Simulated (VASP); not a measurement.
# H on Au(100): which site?, part 3 of 6

Aim: adsorption energies of H on the high-symmetry sites of Au(100), at a coverage of 1/4.

VASP 6.6.1, plane waves and PAW; the level of theory is named at each step.

So far. Step 3 (The bulk reference, job self-consistent run, k-mesh …): The run ends at a pressure of -0.88 GPa. Step 4 (Surface relaxation): The run ended after 5 ionic steps, 0.008 eV below its first step, once the forces on the free atoms met EDIFFG = -0.03.

### 5. Potential and states of the slab

Level of this step: PBEsol; plane waves and PAW (Au) (VASP).

A static run writes the electrostatic potential without exchange and correlation (LVHAR), which is flat in the vacuum and gives the level to count from. The dipole correction cancels the field that unlike faces would set up across the vacuum.

The input, INCAR:

```
SYSTEM = Au
PREC = Normal
ENCUT = 320
EDIFF = 1E-06
NELM = 120
ISMEAR = 1
SIGMA = 0.15
LREAL = Auto
ALGO = Fast
GGA = PS
NBANDS = 109
LASPH = .TRUE.
LORBIT = 11
LWAVE = .FALSE.
LCHARG = .FALSE.
KPAR = 2
NCORE = 2
IDIPOL = 3
LDIPOL = .TRUE.
DIPOL = 0.5 0.5 0.5
LVHAR = .TRUE.
LVACPOTAV = .TRUE.
NEDOS = 1500
```

The input, POSCAR:

```
Au
1.0
    5.7727996902      0.0000000000      0.0000000000
    0.0000000000      5.7727996902      0.0000000000
    0.0000000000      0.0000000000     21.1229787111
Au
16
Selective dynamics
Direct
    0.2500000000      0.2500000000      0.3550635600  F F F
    0.7500000000      0.2500000000      0.3550635600  F F F
    0.2500000000      0.7500000000      0.3550635600  F F F
    0.7500000000      0.7500000000      0.3550635600  F F F
    0.0000000000      0.0000000000      0.4516878500  F F F
    0.5000000000      0.0000000000      0.4516878500  F F F
    0.0000000000      0.5000000000      0.4516878500  F F F
    0.5000000000      0.5000000000      0.4516878500  F F F
    0.2500000000      0.2500000000      0.5490116139  T T T
    0.7500000000      0.2500000000      0.5490116139  T T T
    0.2500000000      0.7500000000      0.5490116139  T T T
    0.7500000000      0.7500000000      0.5490116139  T T T
    0.0000000000      0.0000000000      0.6443858952  T T T
    0.5000000000      0.0000000000      0.6443858952  T T T
    0.0000000000      0.5000000000      0.6443858952  T T T
    0.5000000000      0.5000000000      0.6443858952  T T T
```

The input, KPOINTS:

```
Automatic mesh
0
Gamma
4 4 1
0 0 0
```

Potentials, in the order of the species: Au (PBE family, release 64).

Started as:

```bash
$ mpirun -np 4 vasp_std
```

What it wrote:

```text
[... set-up lines as in an earlier step ...]
 entering main loop
       N       E                     dE             d eps       ncg     rms          rms(c)
DAV:   1     0.968978658687E+03    0.96898E+03   -0.61548E+04  1324   0.948E+02
DAV:   2    -0.560612781311E+01   -0.97458E+03   -0.89446E+03  1542   0.241E+02
DAV:   3    -0.615882016314E+02   -0.55982E+02   -0.53989E+02  1451   0.545E+01
DAV:   4    -0.629005399302E+02   -0.13123E+01   -0.13055E+01  1608   0.838E+00
DAV:   5    -0.629397969642E+02   -0.39257E-01   -0.39156E-01  1531   0.138E+00    0.317E+01
RMM:   6    -0.580826367886E+02    0.48572E+01   -0.13472E+01  1355   0.117E+01    0.220E+01
RMM:   7    -0.580013034367E+02    0.81333E-01   -0.31875E+00  1395   0.453E+00    0.813E+00
RMM:   8    -0.582294308591E+02   -0.22813E+00   -0.12883E+00  1458   0.286E+00    0.415E+00
RMM:   9    -0.581117741472E+02    0.11766E+00   -0.73426E-01  1482   0.189E+00    0.262E+00
RMM:  10    -0.577454820341E+02    0.36629E+00   -0.14942E-01  1448   0.932E-01    0.384E-01
RMM:  11    -0.577459226922E+02   -0.44066E-03   -0.12394E-02  1470   0.289E-01    0.204E-01
RMM:  12    -0.577461037815E+02   -0.18109E-03   -0.20298E-03  1500   0.105E-01    0.127E-01
RMM:  13    -0.577463337384E+02   -0.22996E-03   -0.48572E-04  1507   0.523E-02    0.326E-02
RMM:  14    -0.577463905220E+02   -0.56784E-04   -0.96914E-05  1507   0.247E-02    0.144E-02
RMM:  15    -0.577464263993E+02   -0.35877E-04   -0.29943E-05  1526   0.129E-02    0.590E-03
RMM:  16    -0.577464397594E+02   -0.13360E-04   -0.69057E-06  1178   0.592E-03    0.297E-03
RMM:  17    -0.577464415362E+02   -0.17768E-05   -0.15217E-06   960   0.274E-03    0.127E-03
RMM:  18    -0.577464421845E+02   -0.64823E-06   -0.43523E-07   840   0.169E-03
 -----------------------------------------------------------------------------
|                                                                             |
|           W    W    AA    RRRRR   N    N  II  N    N   GGGG   !!!           |
|           W    W   A  A   R    R  NN   N  II  NN   N  G    G  !!!           |
|           W    W  A    A  R    R  N N  N  II  N N  N  G       !!!           |
|           W WW W  AAAAAA  RRRRR   N  N N  II  N  N N  G  GGG   !            |
|           WW  WW  A    A  R   R   N   NN  II  N   NN  G    G                |
|           W    W  A    A  R    R  N    N  II  N    N   GGGG   !!!           |
|                                                                             |
|     Did not find any points to average over, which means that no vacuum     |
|     field-free region was found. Please increase the size of  your cell     |
|     in the dimension of the dipole correction to obtain accurate            |
|     workfunction values.                                                    |
|                                                                             |
 -----------------------------------------------------------------------------

   1 F= -.57746442E+02 E0= -.57739324E+02  d E =-.213547E-01
```

Wall time 72 s (4 MPI ranks of Intel Xeon Platinum 8488C (Sapphire Rapids), shared host); peak memory 0.91 GiB.

OUTCAR, selected parts (step 5):

```text
   NELECT =     176.0000    total number of electrons

 dipolmoment           0.000000      0.000000     -0.001811 electrons x Angstroem

 E-fermi :   0.4576

 k-point     1 :       0.0000    0.0000    0.0000
  band No.  band energies     occupation
    ...
     88       0.1754      2.02300
     89       0.4761      0.79302
     90       0.4761      0.79302
     91       0.4949      0.59296
     92       0.4949      0.59296
     93       1.7384     -0.00000
     94       2.5507     -0.00000
     95       2.5507     -0.00000
     96       2.8746     -0.00000
     97       2.8746     -0.00000
    ...

  Total      -14.7939457    -14.7939457     -3.6763290      0.0000000      0.0000000      0.0000000
  in kB      -33.6718103    -33.6718103     -8.3675211      0.0000000      0.0000000      0.0000000
  external PRESSURE =     -25.2370472 kB  Pullay stress =       0.0000000 kB

 POSITION                                       TOTAL-FORCE (eV/Angst)
 -----------------------------------------------------------------------------------
      1.44320      1.44320      7.50000         0.000000     -0.000000      0.131292
      4.32960      1.44320      7.50000         0.000000     -0.000000      0.131292
      1.44320      4.32960      7.50000         0.000000      0.000000      0.131292
      4.32960      4.32960      7.50000        -0.000000      0.000000      0.131292
      0.00000      0.00000      9.54099        -0.000000     -0.000000     -0.101802
      2.88640      0.00000      9.54099        -0.000000     -0.000000     -0.101802
      0.00000      2.88640      9.54099        -0.000000     -0.000000     -0.101802
      2.88640      2.88640      9.54099        -0.000000     -0.000000     -0.101802
      1.44320      1.44320     11.59676        -0.000000      0.000000     -0.005363
      4.32960      1.44320     11.59676        -0.000000     -0.000000     -0.005363
      1.44320      4.32960     11.59676         0.000000     -0.000000     -0.005363
      4.32960      4.32960     11.59676         0.000000      0.000000     -0.005363
      0.00000      0.00000     13.61135        -0.000000      0.000000     -0.024127
      2.88640      0.00000     13.61135        -0.000000      0.000000     -0.024127
      0.00000      2.88640     13.61135        -0.000000      0.000000     -0.024127
      2.88640      2.88640     13.61135        -0.000000      0.000000     -0.024127
 -----------------------------------------------------------------------------------
    total drift:                                0.000000      0.000000      0.021568

  FREE ENERGIE OF THE ION-ELECTRON SYSTEM (eV)
  ---------------------------------------------------
  free  energy   TOTEN  =       -57.7464421845 eV

  energy  without entropy=      -57.7250874388  energy(sigma->0) =      -57.73932394

 vacuum level on the upper side and lower side of the slab         5.545         5.555

[... 8 parts as in an earlier step ...]

[... 9 further parts left out ...]
```

Numbers from this step:

* electronic cycles: 18
* Fermi energy: 0.4576 eV
* dipole moment: 0, 0, -0.001811 e·Å
* vacuum levels: 5.545, 5.555 eV
* work functions of the upper and lower face: 5.087, 5.097 eV

Zero at the Fermi level. Table of planar average of the electrostatic potential by height:

| height (Å) | planar average of the electrostatic potential (eV) |
| --- | --- |
| 0.0 | 5.09 |
| 0.5 | 5.10 |
| 1.0 | 5.10 |
| 1.5 | 5.10 |
| 2.0 | 5.10 |
| 2.5 | 5.10 |
| 3.0 | 5.10 |
| 3.5 | 5.10 |
| 4.0 | 5.09 |
| 4.5 | 5.09 |
| 5.0 | 5.05 |
| 5.5 | 4.91 |
| 6.0 | 4.28 |
| 6.5 | 1.57 |
| 7.0 | -9.23 |
| 7.5 | -15.8 |
| 8.0 | -9.70 |
| 8.5 | -1.28 |
| 9.0 | -9.19 |
| 9.5 | -16.2 |
| 10.0 | -10.9 |
| 10.5 | -1.54 |
| 11.0 | -7.91 |
| 11.5 | -16.0 |
| 12.0 | -12.1 |
| 12.5 | -2.21 |
| 13.0 | -7.35 |
| 13.5 | -15.5 |
| 14.0 | -11.7 |
| 14.5 | -0.228 |
| 15.0 | 3.96 |
| 15.5 | 4.82 |
| 16.0 | 5.02 |
| 16.5 | 5.07 |
| 17.0 | 5.08 |
| 17.5 | 5.09 |
| 18.0 | 5.09 |
| 18.5 | 5.09 |
| 19.0 | 5.09 |
| 19.5 | 5.09 |
| 20.0 | 5.09 |
| 20.5 | 5.09 |
| 21.0 | 5.09 |

Density of states in the PAW spheres, an atom over height of the layer and energy from the Fermi level.

Ten even steps from '_' (0.06 states/eV) to '@' (3.19 states/eV), each cell a mean:
```
________
________
________
________
________
::....::
**####**
@@****@@
%%====%%
**====**
@@++==@@
++----++
**##%%**
==****==
--++==--
--====--
::++==::
..++++::
__----__
__....__
________
________
```
Columns: height of the layer (Å) from 7.5 to 13.6; rows upwards: energy from the Fermi level (eV) from -7.9 to 0.5.

Force by atom:

| atom | x (eV/Å) | y (eV/Å) | z (eV/Å) | size |
| --- | --- | --- | --- | --- |
| Au1 | 0.000 | 0.000 | 0.131 | 0.131 |
| Au2 | 0.000 | 0.000 | 0.131 | 0.131 |
| Au3 | 0.000 | 0.000 | 0.131 | 0.131 |
| Au4 | 0.000 | 0.000 | 0.131 | 0.131 |
| Au5 | 0.000 | 0.000 | -0.102 | 0.102 |
| Au6 | 0.000 | 0.000 | -0.102 | 0.102 |
| Au7 | 0.000 | 0.000 | -0.102 | 0.102 |
| Au8 | 0.000 | 0.000 | -0.102 | 0.102 |
| Au9 | 0.000 | 0.000 | -0.005 | 0.005 |
| Au10 | 0.000 | 0.000 | -0.005 | 0.005 |
| Au11 | 0.000 | 0.000 | -0.005 | 0.005 |
| Au12 | 0.000 | 0.000 | -0.005 | 0.005 |
| Au13 | 0.000 | 0.000 | -0.024 | 0.024 |
| Au14 | 0.000 | 0.000 | -0.024 | 0.024 |
| Au15 | 0.000 | 0.000 | -0.024 | 0.024 |
| Au16 | 0.000 | 0.000 | -0.024 | 0.024 |

The map of layer states is cut here 0.5 eV above the Fermi level, so it leaves out the states above that.

The vacuum level lies 5.09 eV above the Fermi level at the upper face; both faces agree, as the slab has next to no dipole.

The program found no field-free point at its default tolerance, but its printed level agrees with the flat part of the planar average.

On this mesh the fine structure of the density of states is sampling noise, and high empty states may be cut by the number of bands.

### 6. Relaxing the atoms

This step: PBEsol; plane waves and PAW (H) (VASP 6.6.1).

System of this step: H2. The cell holds 2 atoms: 2 H. Its edges and angles: a = 11.000 Å, b = 11.500 Å, c = 13.000 Å, α = 90.0°, β = 90.0°, γ = 90.0°. Vacuum lies along a, b and c.

The reference for H is the H2 molecule, relaxed in a box at the cutoff of the large cell.

The input, INCAR:

```
SYSTEM = H
PREC = Normal
ENCUT = 320
EDIFF = 1E-05
NELM = 120
ISMEAR = 0
SIGMA = 0.01
LREAL = .FALSE.
ALGO = Fast
GGA = PS
NBANDS = 7
LORBIT = 11
LWAVE = .FALSE.
LCHARG = .FALSE.
NCORE = 4
IBRION = 2
NSW = 20
ISIF = 2
EDIFFG = -0.03
POTIM = 0.4
MAXMIX = 40
ISYM = 0
```

The input, POSCAR:

```
H
1.0
   11.0000000000      0.0000000000      0.0000000000
    0.0000000000     11.5000000000      0.0000000000
    0.0000000000      0.0000000000     13.0000000000
H
2
Direct
    0.5000000000      0.5000000000      0.4715384600
    0.5000000000      0.5000000000      0.5284615400
```

The input, KPOINTS:

```
Automatic mesh
0
Gamma
1 1 1
0 0 0
```

PAW data sets: H (PBE family, release 64).

Started as:

```bash
$ mpirun -np 4 vasp_gam
```

What it wrote:

```text
[banner, memory and clock lines left out]
running    4 mpi-ranks, on    1 nodes
 distrk:  each k-point on    4 cores,    1 groups
 distr:  one band on    4 cores,    1 groups

 POSCAR found type information on POSCAR H
 POSCAR found :  1 types and       2 ions
 [... a notice as in an earlier step ...]

 LDA part: xc-table for (Slater+PW92), standard interpolation
 POSCAR, INCAR and KPOINTS ok, starting setup
 FFT: planning ... GRIDC
 FFT: planning ... GRID_SOFT
 FFT: planning ... GRID
 WAVECAR not read
 entering main loop
       N       E                     dE             d eps       ncg     rms          rms(c)
DAV:   1     0.270636184855E+01    0.27064E+01   -0.42637E+02    14   0.102E+02
DAV:   2    -0.642912005166E+01   -0.91355E+01   -0.91355E+01    14   0.308E+01
DAV:   3    -0.712221384354E+01   -0.69309E+00   -0.69309E+00    28   0.125E+01
DAV:   4    -0.712248412058E+01   -0.27028E-03   -0.27028E-03    14   0.274E-01
DAV:   5    -0.712248463763E+01   -0.51705E-06   -0.51705E-06    14   0.158E-02    0.442E+00
RMM:   6    -0.669767637620E+01    0.42481E+00   -0.15584E-01    14   0.148E+00    0.246E+00
RMM:   7    -0.647048633648E+01    0.22719E+00   -0.41584E-01    14   0.256E+00    0.324E-01
RMM:   8    -0.647500386910E+01   -0.45175E-02   -0.91108E-03    14   0.476E-01    0.308E-01
RMM:   9    -0.647089559271E+01    0.41083E-02   -0.55813E-03    14   0.325E-01    0.593E-02
RMM:  10    -0.647392992384E+01   -0.30343E-02   -0.30825E-03    14   0.215E-01    0.583E-02
RMM:  11    -0.647412802517E+01   -0.19810E-03   -0.14994E-04    14   0.624E-02    0.342E-02
RMM:  12    -0.647560820276E+01   -0.14802E-02   -0.39898E-04    14   0.716E-02    0.258E-02
RMM:  13    -0.647571931976E+01   -0.11112E-03   -0.17689E-05    14   0.163E-02    0.351E-03
RMM:  14    -0.647594029487E+01   -0.22098E-03   -0.17810E-05    14   0.156E-02    0.792E-03
RMM:  15    -0.647595657804E+01   -0.16283E-04   -0.16450E-06    13   0.463E-03    0.795E-04
RMM:  16    -0.647599751821E+01   -0.40940E-04   -0.12827E-06    13   0.447E-03    0.187E-03
RMM:  17    -0.647600183953E+01   -0.43213E-05    0.00000E+00    12   0.124E-03
   1 F= -.64760018E+01 E0= -.64760018E+01  d E =-.647600E+01
 curvature:   0.00 expect dE= 0.000E+00 dE for cont linesearch  0.000E+00
 trial: gam= 0.00000 g(F)=  0.350E-01 g(S)=  0.000E+00 ort = 0.000E+00 (trialstep = 0.100E+01)
 search vector abs. value=  0.350E-01
 bond charge predicted
       N       E                     dE             d eps       ncg     rms          rms(c)
DAV:   1    -0.647023094312E+01    0.57666E-02   -0.77525E-01    14   0.466E+00    0.414E-01
RMM:   2    -0.646633161022E+01    0.38993E-02   -0.32158E-03    14   0.253E-01    0.196E-01
RMM:   3    -0.646644557754E+01   -0.11397E-03   -0.38247E-03    14   0.221E-01    0.323E-02
RMM:   4    -0.646654977348E+01   -0.10420E-03   -0.14805E-04    14   0.630E-02    0.833E-03
RMM:   5    -0.646662054138E+01   -0.70768E-04   -0.13437E-05    14   0.201E-02    0.129E-03
RMM:   6    -0.646665935895E+01   -0.38818E-04   -0.30885E-06    13   0.692E-03    0.298E-03
RMM:   7    -0.646667598440E+01   -0.16625E-04   -0.28556E-06    13   0.642E-03    0.400E-03
RMM:   8    -0.646668280869E+01   -0.68243E-05   -0.11335E-06    13   0.342E-03
   2 F= -.64666828E+01 E0= -.64666828E+01  d E =0.931903E-02
 trial-energy change:    0.009319  1 .order    0.006956   -0.035018    0.048930
 step:   0.3775(harm=  0.4171)  dis= 0.00981  next Energy=    -6.482484 (dE=-0.648E-02)
 bond charge predicted
       N       E                     dE             d eps       ncg     rms          rms(c)
DAV:   1    -0.648376988117E+01   -0.17094E-01   -0.29347E-01    14   0.283E+00    0.249E-01
RMM:   2    -0.648243693831E+01    0.13329E-02   -0.37646E-03    14   0.226E-01    0.562E-03
RMM:   3    -0.648246694226E+01   -0.30004E-04   -0.13789E-04    14   0.556E-02    0.746E-03
RMM:   4    -0.648246831151E+01   -0.13692E-05   -0.10469E-05    14   0.166E-02
   3 F= -.64824683E+01 E0= -.64824683E+01  d E =-.646647E-02
 curvature:  -0.21 expect dE=-0.956E-07 dE for cont linesearch -0.956E-07
 trial: gam= 0.00000 g(F)=  0.460E-06 g(S)=  0.000E+00 ort =-0.127E-03 (trialstep = 0.875E+00)
 search vector abs. value=  0.460E-06
 reached required accuracy - stopping structural energy minimisation
```

Wall time 8.6 s (4 MPI ranks); peak memory 0.72 GiB.

OUTCAR, selected parts (step 6):

```text
   k-points           NKPTS =      1   k-points in BZ     NKDIM =      1   number of bands    NBANDS=      7

   ENCUT  =  320.0 eV  23.52 Ry    4.85 a.u.  16.04 16.77 18.96*2*pi/ulx,y,z

   NELECT =       2.0000    total number of electrons

 E-fermi : -10.0325

 k-point     1 :       0.0000    0.0000    0.0000
  band No.  band energies     occupation
      1     -10.0982      2.00000
      2      -0.1271      0.00000
      3       0.2787      0.00000
      4       0.7754      0.00000
      5       0.7921      0.00000
      6       0.8661      0.00000
    ...

  Total       -0.2665195     -0.2604277     -0.3058565      0.0000000      0.0000000     -0.0000000
  in kB       -0.2596603     -0.2537254     -0.2979850      0.0000000      0.0000000     -0.0000000
  external PRESSURE =      -0.2704569 kB  Pullay stress =       0.0000000 kB

 POSITION                                       TOTAL-FORCE (eV/Angst)
 -----------------------------------------------------------------------------------
      5.50000      5.75000      6.12019         0.000000     -0.000000      0.002442
      5.50000      5.75000      6.87981        -0.000000      0.000000     -0.002442
 -----------------------------------------------------------------------------------
    total drift:                                0.000000      0.000000     -0.000003

  FREE ENERGIE OF THE ION-ELECTRON SYSTEM (eV)
  ---------------------------------------------------
  free  energy   TOTEN  =        -6.4824683115 eV

  energy  without entropy=       -6.4824683115  energy(sigma->0) =       -6.48246831

[... 1 part as in an earlier step ...]

[... 7 further parts left out ...]
```

CONTCAR:

```
H
   1.00000000000000
    11.0000000000000000    0.0000000000000000    0.0000000000000000
     0.0000000000000000   11.5000000000000000    0.0000000000000000
     0.0000000000000000    0.0000000000000000   13.0000000000000000
  H
     2
Direct
     0.4999999999866494    0.5000000000051200    0.4707836965601717
     0.5000000000133507    0.4999999999948800    0.5292163034398284
```

Relaxation path:

| step | energy less that of the first step (eV) | largest force (eV/Å) |
| --- | --- | --- |
| 1 | 0.0000 | 0.6735 |
| 2 | 0.0093 | 0.9412 |
| 3 | -0.0065 | 0.0024 |

The relaxed structure:

```xyz
2
Lattice="11.0000 0.0000 0.0000 0.0000 11.5000 0.0000 0.0000 0.0000 13.0000" Properties=species:S:1:pos:R:3
H     5.5000    5.7500    6.1202
H     5.5000    5.7500    6.8798
```

Numbers from this step:

```
electronic cycles                                     : 29
electrons                                             : 2
free energy (TOTEN)                                   : -6.482 eV
gap between the highest filled and lowest empty level : 9.971 eV
```

The run ended after 3 ionic steps, 0.006 eV below its first step, once the forces on the free atoms met EDIFFG = -0.03.

Energy at zero smearing: -6.48247 eV.

(Continued in part 4 of 6.)

[Lines on the potential files, build, host, timing and source positions are cut from VASP's logs without a mark.]

[Logs are printed without paths, hosts, clocks, repeated set-up lines and the standing remarks that a program may print on its own settings, such as how far it seeks lower states.]

[Hosts, paths, dates, database ids (printed as entryN), source tags and the programs' standing remarks are cut or masked in the printed files.]

[Runs that stopped without an error message from VASP are left out.]

[In band tables of VASP the shares of atoms and orbitals are scaled to a sum of 1 inside the atoms' spheres.]
